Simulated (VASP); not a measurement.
```xyz
4
Lattice="2.0650 -3.5767 0.0000 2.0650 3.5767 0.0000 0.0000 0.0000 5.7900" Properties=species:S:1:pos:R:3 pbc="T T T"
Mn     0.0000     0.0000     2.8950
Mn     0.0000     0.0000     0.0000
Sb     2.0650     1.1922     1.4475
Sb     2.0650    -1.1922     4.3425
```
Starting moments (μB, in the order of the record's atoms Mn Mn Sb Sb): 3.6 3.6 0.0 0.0.

The base run (VASP): PBE GGA, plane waves, VASP's PBE PAW potentials (set 64). Numerical set-up: 400 eV cut-off, 8×8×5 Γ-centred mesh, first-order Methfessel-Paxton smearing of 0.10 eV, potentials Mn_pv Sb.

One setting is varied; ΔE counts from the most expensive setting. The base run took about 40 core-seconds. The timings are rough (shared machines, no repeats); factors under 2 mean little.

The pressure holds an error from the finite cut-off. It is large at 250 eV and small from 500 eV on, but doesn't fall evenly: the pressure at 400 eV is further from the converged value than that at 350 eV.

```tsv
setting	cost over the base run	electronic steps	ΔE (meV/atom)	pressure (GPa)
ENCUT = 250	within a factor of 2	15	32.2	-10.67
ENCUT = 350	within a factor of 2	15	-1.2	-2.89
base run	reference	15	0.6	-3.12
ENCUT = 550	within a factor of 2	15	0.0	-2.67
ENCUT = 500	within a factor of 2	15	0.1	-2.72
ENCUT = 700	[?]	16	0.0	[?]
ENCUT = 750	about 3 times	15	0.0	-2.68
```

Problem. Complete the blanks.

Solution. 
- ENCUT = 700, cost over the base run: about 2 times
- ENCUT = 700, pressure (GPa): -2.70

Left out are runs that failed, have no time on record or changed the cell.

The compound is MnSb in the NiAs type structure. The cell was not relaxed at this level.
